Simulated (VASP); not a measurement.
VASP runs on PdI₂ (space group Pnnm) share one base input (PBEsol GGA, plane waves, VASP's PBE PAW potentials (set 64)) and change the settings named in each case.

KPOINTS:
```
Automatic mesh
0
Gamma
2 2 3
0 0 0
```

**INCAR**
```
ALGO = Normal
EDIFF = 1E-6
ENCUT = 300
GGA = PS
ISIF = 2
ISMEAR = 0
LASPH = .True.
LCHARG = .False.
LMAXMIX = 4
LREAL = .False.
LWAVE = .False.
NELM = 100
PREC = Accurate
SIGMA = 0.01
SYSTEM = PdI2
```

POSCAR:
```
PdI2
7.0428510
  1.0000000000   0.0000000000   0.0000000000
  0.0000000000   1.1406426176   0.0000000000
  0.0000000000   0.0000000000   0.5547980498
Pd I
2 4
Direct
  0.0000000000   0.0000000000   0.0000000000
  0.5000000000   0.5000000000   0.5000000000
  0.3031900000   0.3593300000   0.0000000000
  0.6968100000   0.6406700000   0.0000000000
  0.8031900000   0.1406700000   0.5000000000
  0.1968100000   0.8593300000   0.5000000000
```

POTCAR, in this order: Pd I (PBE.64 set). Program: vasp_std.

```
change                                                                                                                                                              E(σ→0) (eV/atom)  pressure (GPa)  largest force (eV/Å)
------------------------------------------------------------------------------------------------------------------------------------------------------------------  ----------------  --------------  --------------------
base run                                                                                                                                                                     -3.3644           -2.51                 0.439
GGA removed, POTCAR Pd I (LDA.64 set)                                                                                                                                        -3.6751           -3.93                 0.592
GGA_COMPAT = .FALSE., LNONCOLLINEAR = .TRUE., LSORBIT = .TRUE., MAGMOM = 0.0 0.0 0.0 0.0 0.0 0.0 0.0 0.0 0.0 0.0 0.0 0.0 0.0 0.0 0.0 0.0 0.0 0.0, program vasp_ncl           -3.4703           -2.35                 0.396
KPOINTS 4×4×7 Γ-centred mesh                                                                                                                                                 -3.3440             [?]                   [?]
```

Problem. Complete the blanks.

Solution. 
- KPOINTS 4×4×7 Γ-centred mesh, pressure (GPa): -2.32
- KPOINTS 4×4×7 Γ-centred mesh, largest force (eV/Å): 0.387

Energies of different potentials or functionals have different zeros.  Unless said otherwise, spin-orbit coupling is left out, though it shifts the bands of the heavy elements here. At 300 eV the pressure can carry a Pulay error.

Left out are runs that ran out of time, are held back, or changed the cell or the kind of run, fixed moments of cells without a moment, rows past the twelfth, gaps on odd meshes, pressures of charged cells and columns that move by less than the noise.

The structure comes from a computed database's PdI2 entry (Pnnm); how it stands against other phases isn't given here. The cell was not relaxed at this level, forces remain on its atoms, its lattice was scaled by up to 2.5 %.
